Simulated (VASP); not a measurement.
Computed with PBE GGA, VASP's PBE PAW potentials (set 64) (plane waves; VASP).

Input for VASP

POSCAR:
```
Er
1
    3.5386200000     0.0000000000     0.0000000000
   -1.7693100000     3.0645350000     0.0000000000
    0.0000000000     0.0000000000     5.4304230000
Er
2
Direct
  0.3333330000   0.6666670000   0.2500000000
  0.6666670000   0.3333330000   0.7500000000
```

### INCAR
```
ISIF=2   # forces and stress, cell fixed
NELM=100   # most electronic steps
ENCUT=300
ISPIN=2   # spin-polarised
PREC=Accurate
LWAVE=.FALSE.
LREAL=.FALSE.
SIGMA=0.136
LCHARG=.FALSE.
GGA=PE   # PBE
ALGO=Normal
LORBIT=11
EDIFF=1E-6
SYSTEM=Er
ISMEAR=-1   # Fermi-Dirac
LASPH=.TRUE.
LMAXMIX=6   # l cut-off of mixed one-centre charges
```

**KPOINTS**
```
Automatic mesh
0
Gamma
11 11 6
0 0 0
```

POTCAR, in this order: Er (PBE.64 set). Program: vasp_std. The INCAR's line for the spin-polarised start is left out here.

Output of the run:

OSZICAR:
```
       N       E                     dE             d eps       ncg     rms          rms(c)
DAV:   1     0.354313151790E+03    0.35431E+03   -0.11603E+04  9790   0.335E+03
DAV:   2     0.644300463947E+02   -0.28988E+03   -0.26879E+03 12449   0.575E+02
DAV:   3     0.368767152455E+01   -0.60742E+02   -0.58263E+02 10696   0.171E+02
DAV:   4    -0.797089156365E+01   -0.11659E+02   -0.11467E+02 14017   0.771E+01
DAV:   5    -0.955927443562E+01   -0.15884E+01   -0.15530E+01 13528   0.318E+01    0.445E+01
DAV:   6    -0.184191959602E+02   -0.88599E+01   -0.27187E+01  9130   0.832E+01    0.632E+01
DAV:   7    -0.128565083208E+02    0.55627E+01   -0.89430E+01  7592   0.532E+01    0.554E+01
DAV:   8    -0.977048105573E+01    0.30860E+01   -0.63736E+00  8675   0.459E+01    0.875E+00
DAV:   9    -0.100990079841E+02   -0.32853E+00   -0.13852E+00 14638   0.115E+01    0.183E+01
DAV:  10    -0.100497553252E+02    0.49253E-01   -0.21318E-01 13782   0.344E+00    0.197E+01
DAV:  11    -0.100722246710E+02   -0.22469E-01   -0.15430E-01 10518   0.721E+00    0.186E+01
DAV:  12    -0.101692393599E+02   -0.97015E-01   -0.14599E-01 12896   0.580E+00    0.152E+01
DAV:  13    -0.102473538821E+02   -0.78115E-01   -0.39001E-01 11012   0.903E+00    0.938E+00
DAV:  14    -0.102975190238E+02   -0.50165E-01   -0.41072E-02 13038   0.221E+00    0.850E+00
DAV:  15    -0.102833834656E+02    0.14136E-01   -0.10094E-02 14112   0.187E+00    0.677E+00
DAV:  16    -0.102945064055E+02   -0.11123E-01   -0.26773E-02 11079   0.228E+00    0.406E+00
DAV:  17    -0.102974880757E+02   -0.29817E-02   -0.48335E-03 13876   0.666E-01    0.338E+00
DAV:  18    -0.102979587329E+02   -0.47066E-03   -0.52588E-03 12614   0.844E-01    0.192E+00
DAV:  19    -0.102982695607E+02   -0.31083E-03   -0.19256E-03 11159   0.104E+00    0.184E+00
DAV:  20    -0.102991014687E+02   -0.83191E-03   -0.30516E-03 10728   0.102E+00    0.750E-01
DAV:  21    -0.103003473332E+02   -0.12459E-02   -0.18766E-03 11348   0.997E-01    0.639E-01
DAV:  22    -0.103001229556E+02    0.22438E-03   -0.30655E-04 13672   0.350E-01    0.646E-01
DAV:  23    -0.103001327224E+02   -0.97668E-05   -0.33883E-04 13137   0.266E-01    0.337E-01
DAV:  24    -0.103001585379E+02   -0.25816E-04   -0.19375E-04 12716   0.152E-01    0.190E-01
DAV:  25    -0.103001524030E+02    0.61349E-05   -0.10447E-04 12154   0.129E-01    0.925E-02
DAV:  26    -0.103001588694E+02   -0.64664E-05   -0.28952E-05 12687   0.753E-02    0.474E-02
DAV:  27    -0.103001543771E+02    0.44923E-05   -0.11965E-05 10762   0.945E-02    0.315E-02
DAV:  28    -0.103001481322E+02    0.62449E-05   -0.10073E-05 11099   0.527E-02    0.156E-02
DAV:  29    -0.103001417799E+02    0.63522E-05   -0.68759E-06  7414   0.300E-02    0.305E-02
DAV:  30    -0.103001442098E+02   -0.24298E-05   -0.87177E-07  4678   0.124E-02    0.282E-02
DAV:  31    -0.103001439846E+02    0.22520E-06   -0.69704E-07  4337   0.125E-02
   1 F= -.10300144E+02 E0= -.99484393E+01  d E =-.703409E+00  mag=     4.7927
```

File OUTCAR:
```
------------------------ aborting loop because EDIFF is reached ----------------------------------------
  FORCE on cell =-STRESS in cart. coord.  units (eV):
  Direction    XX          YY          ZZ          XY          YZ          ZX
  --------------------------------------------------------------------------------------
  Total        0.7376295      0.7376296      1.6980067      0.0000000     -0.0000000      0.0000000
  in kB       20.0685821     20.0685846     46.1974283      0.0000000     -0.0000000      0.0000000
  external PRESSURE =      28.7781983 kB  Pullay stress =       0.0000000 kB
  volume of cell :       58.89
      direct lattice vectors                 reciprocal lattice vectors
     3.538620000  0.000000000  0.000000000     0.282596040  0.163156890  0.000000000
    -1.769310000  3.064535000  0.000000000     0.000000000  0.326313780  0.000000000
     0.000000000  0.000000000  5.430423000     0.000000000  0.000000000  0.184147717
 POSITION                                       TOTAL-FORCE (eV/Angst)
 -----------------------------------------------------------------------------------
     -0.00000      2.04302      1.35761        -0.000000      0.000000      0.000000
      1.76931      1.02151      4.07282         0.000000     -0.000000      0.000000
 -----------------------------------------------------------------------------------
    total drift:                               -0.004885      0.002820     -0.001399
  FREE ENERGIE OF THE ION-ELECTRON SYSTEM (eV)
  ---------------------------------------------------
  free  energy   TOTEN  =       -10.3001439846 eV

  energy  without entropy=       -9.5967345362  energy(sigma->0) =       -9.94843926

 total charge

# of ion       s       p       d       f       tot
--------------------------------------------------
    1        2.142   5.738   0.425  11.342  19.647
    2        2.142   5.738   0.425  11.342  19.647
--------------------------------------------------
tot          4.284  11.476   0.850  22.685  39.295

 magnetization (x)

# of ion       s       p       d       f       tot
--------------------------------------------------
    1        0.003  -0.022  -0.002   2.449   2.427
    2        0.003  -0.022  -0.002   2.449   2.427
--------------------------------------------------
tot          0.005  -0.044  -0.005   4.897   4.854
```
(Selected blocks of OUTCAR.)

At this cut-off the stress carries a Pulay error, which pulls relaxed volumes low. The run starts ferromagnetic, with 3 μB on each Er; other magnetic orders aren't compared here. The 4f electrons are in the valence, without a Hubbard U or spin–orbit coupling. Plain PBE then leaves partly filled 4f bands at the Fermi level, where real erbium has a localised 4f shell, so the moment, stress and large electronic entropy term (0.70 eV per cell) belong to this description and not to the real metal.

The structure comes from a computed database's Er entry; how it stands against other phases isn't given here. The cell was not relaxed at this level.
